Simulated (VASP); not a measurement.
All values below come from LDA (Ceperley-Alder, Perdew-Zunger), VASP's LDA PAW potentials (set 64) (plane waves; VASP).

Input for VASP

### KPOINTS
```
Automatic mesh
0
Gamma
6 6 6
0 0 0
```

### INCAR
```
ALGO  =  Normal
EDIFF  =  1E-6
EDIFFG  =  -0.02
ENCUT  =  400
IBRION  =  2
ISIF  =  3
ISMEAR  =  1
LASPH  =  .TRUE.
LCHARG  =  .FALSE.
LMAXMIX  =  6
LREAL  =  Auto
LWAVE  =  .FALSE.
NELM  =  100
NSW  =  60
PREC  =  Accurate
SIGMA  =  0.1
SYSTEM  =  Ta5Si3
```

### POSCAR
```
Ta5Si3
1
   -3.2345404896     3.2345404896     5.8762213812
    3.2345404896    -3.2345404896     5.8762213812
    3.2345404896     3.2345404896    -5.8762213812
Si Ta
6 10
Direct
  0.2500000000   0.2500000000   0.0000000000
  0.7500000000   0.7500000000   0.0000000000
  0.8700607179   0.3700607179   0.2401214357
  0.3700607179   0.1299392821   0.5000000000
  0.1299392821   0.6299392821   0.7598785643
  0.6299392821   0.8700607179   0.5000000000
  0.8149367430   0.3149367430   0.8298332064
  0.3149367430   0.4851035366   0.5000000000
  0.4851035366   0.9851035366   0.1701667936
  0.9851035366   0.8149367430   0.5000000000
  0.6850632570   0.5148964634   0.5000000000
  0.1850632570   0.6850632570   0.1701667936
  0.0148964634   0.1850632570   0.5000000000
  0.5148964634   0.0148964634   0.8298332064
  0.0000000000   0.0000000000   0.0000000000
  0.5000000000   0.5000000000   0.0000000000
```

POTCAR, in this order: Si Ta_pv (LDA.64 set). Program: vasp_std.

Output of the run:

File OSZICAR:
```
       N       E                     dE             d eps       ncg     rms          rms(c)
DAV:   1     0.113452396552E+04    0.11345E+04   -0.61278E+04  4960   0.139E+03
DAV:   2    -0.114997147775E+03   -0.12495E+04   -0.12191E+04  5352   0.432E+02
DAV:   3    -0.181360722192E+03   -0.66364E+02   -0.64407E+02  5960   0.876E+01
DAV:   4    -0.183411247001E+03   -0.20505E+01   -0.20121E+01  5792   0.134E+01
DAV:   5    -0.183471633287E+03   -0.60386E-01   -0.60132E-01  5912   0.218E+00    0.534E+01
DAV:   6    -0.175603893866E+03    0.78677E+01   -0.24815E+01  5424   0.175E+01    0.240E+01
DAV:   7    -0.174674675833E+03    0.92922E+00   -0.59913E+00  5728   0.910E+00    0.558E+00
DAV:   8    -0.174550289034E+03    0.12439E+00   -0.97916E-01  5960   0.523E+00    0.199E+00
DAV:   9    -0.174514589697E+03    0.35699E-01   -0.17095E-01  5952   0.177E+00    0.571E-01
DAV:  10    -0.174513413012E+03    0.11767E-02   -0.15487E-02  5640   0.517E-01    0.277E-01
DAV:  11    -0.174513222170E+03    0.19084E-03   -0.13337E-03  6112   0.142E-01    0.129E-01
DAV:  12    -0.174513174312E+03    0.47858E-04   -0.30204E-04  6080   0.927E-02    0.238E-02
DAV:  13    -0.174513169653E+03    0.46589E-05   -0.40054E-05  5776   0.301E-02    0.150E-02
DAV:  14    -0.174513169494E+03    0.15886E-06   -0.41324E-06  4912   0.800E-03
   1 F= -.17451317E+03 E0= -.17451489E+03  d E =-.174513E+03
       N       E                     dE             d eps       ncg     rms          rms(c)
DAV:   1    -0.174512912988E+03    0.25667E-03   -0.32591E-01  4976   0.249E+00    0.188E-01
DAV:   2    -0.174514237141E+03   -0.13242E-02   -0.21257E-02  5216   0.661E-01    0.875E-02
DAV:   3    -0.174514042689E+03    0.19445E-03   -0.89027E-04  5936   0.115E-01    0.355E-02
DAV:   4    -0.174514025090E+03    0.17599E-04   -0.99343E-05  6048   0.371E-02    0.214E-02
DAV:   5    -0.174514023891E+03    0.11990E-05   -0.11621E-05  6000   0.162E-02    0.143E-02
DAV:   6    -0.174514023552E+03    0.33835E-06   -0.58016E-06  4848   0.113E-02
   2 F= -.17451402E+03 E0= -.17451573E+03  d E =-.854058E-03
```

File OUTCAR:
```
------------------------ aborting loop because EDIFF is reached ----------------------------------------
  FORCE on cell =-STRESS in cart. coord.  units (eV):
  Direction    XX          YY          ZZ          XY          YZ          ZX
  --------------------------------------------------------------------------------------
  Total       -0.0562028     -0.0562028      0.1083593      0.0000000      0.0000000      0.0000000
  in kB       -0.3662556     -0.3662556      0.7061424      0.0000000      0.0000000      0.0000000
  external PRESSURE =      -0.0087896 kB  Pullay stress =       0.0000000 kB
  volume of cell :      245.86
      direct lattice vectors                 reciprocal lattice vectors
    -3.235716811  3.235716811  5.870610910     0.000000000  0.154525266  0.085170012
     3.235716811 -3.235716811  5.870610910     0.154525266  0.000000000  0.085170012
     3.235716811  3.235716811 -5.870610910     0.154525266  0.154525266  0.000000000
  FREE ENERGIE OF THE ION-ELECTRON SYSTEM (eV)
  ---------------------------------------------------
  free  energy   TOTEN  =      -174.5140235523 eV

  energy  without entropy=     -174.5191564443  energy(sigma->0) =     -174.51573452

 reached required accuracy - stopping structural energy minimisation
```
(Selected blocks of OUTCAR.)

**CONTCAR**
```
Ta5Si3
   1.00000000000000
    -3.2357168113992572    3.2357168113992572    5.8706109095978922
     3.2357168113992572   -3.2357168113992572    5.8706109095978922
     3.2357168113992572    3.2357168113992572   -5.8706109095978922
  Si              Ta
     6    10
Direct
     0.2500000000000000    0.2500000000000000    0.0000000000000000
     0.7500000000000000    0.7500000000000000    0.0000000000000000
     0.8700326070303295    0.3700326070303294    0.2400652139606499
     0.3700326070303294    0.1299673929696706    0.5000000000000000
     0.1299673929696706    0.6299673929696705    0.7599347860393501
     0.6299673929696705    0.8700326070303295    0.5000000000000000
     0.8151565581961827    0.3151565581961827    0.8297867920055554
     0.3151565581961827    0.4853697661906273    0.5000000000000000
     0.4853697661906273    0.9853697661906273    0.1702132079944446
     0.9853697661906273    0.8151565581961827    0.5000000000000000
     0.6848434418038173    0.5146302338093727    0.5000000000000000
     0.1848434418038173    0.6848434418038173    0.1702132079944446
     0.0146302338093727    0.1848434418038173    0.5000000000000000
     0.5146302338093727    0.0146302338093727    0.8297867920055554
     1.0000000000000000    1.0000000000000000    0.0000000000000000
     0.5000000000000000    0.5000000000000000    0.0000000000000000
```

### OUTCAR
```
 val. band max:        8.1372446217   @ k =  -0.3333   0.3333   0.1667

 cond. band min:       8.1797783088   @ k =   0.3333   0.3333   0.0000


 Fermi energy:         8.1519250545

 k-point     1 :       0.0000    0.0000    0.0000
  band No.  band energies     occupation
      1     -26.5126      2.00000
      2     -26.4840      2.00000
      3     -26.4588      2.00000
      4     -26.4348      2.00000
      5     -26.4348      2.00000
      6     -26.3734      2.00000
      7     -26.3564      2.00000
      8     -26.3564      2.00000
      9     -26.2475      2.00000
     10     -26.2297      2.00000
     11     -26.2297      2.00000
     12     -26.1888      2.00000
     13     -26.1773      2.00000
     14     -26.1495      2.00000
     15     -26.1495      2.00000
     16     -26.1297      2.00000
     17     -26.1012      2.00000
     18     -26.0913      2.00000
     19     -25.9936      2.00000
     20     -25.9845      2.00000
     21     -25.9845      2.00000
     22     -25.9694      2.00000
     23     -25.8933      2.00000
     24     -25.8933      2.00000
     25     -25.8441      2.00000
     26     -25.8441      2.00000
     27     -25.7662      2.00000
     28     -25.7662      2.00000
     29     -25.7540      2.00000
     30     -25.7382      2.00000
     31      -3.9662      2.00000
     32      -2.2055      2.00000
     33      -0.8162      2.00000
     34      -0.2317      2.00000
     35       0.2576      2.00000
     36       0.2576      2.00000
     37       1.6679      2.00000
     38       2.0632      2.00000
     39       2.1321      2.00000
     40       2.3809      2.00000
     41       2.3809      2.00000
     42       2.9086      2.00000
     43       3.7963      2.00000
     44       3.7963      2.00000
     45       4.2999      2.00000
     46       4.4118      2.00000
     47       4.5041      2.00000
     48       4.5041      2.00000
     49       4.7617      2.00000
     50       4.7617      2.00000
     51       4.8783      2.00000
...
```

Unless said otherwise, spin-orbit coupling is left out, though it shifts the bands of the heavy elements here.

The structure comes from a measured Ta5Si3 entry (I4/mcm) of the Crystallography Open Database, whose conditions weren't checked. This run relaxes it. Symmetry was kept, so distortions that lower it aren't found. The start is the result of an earlier pass.
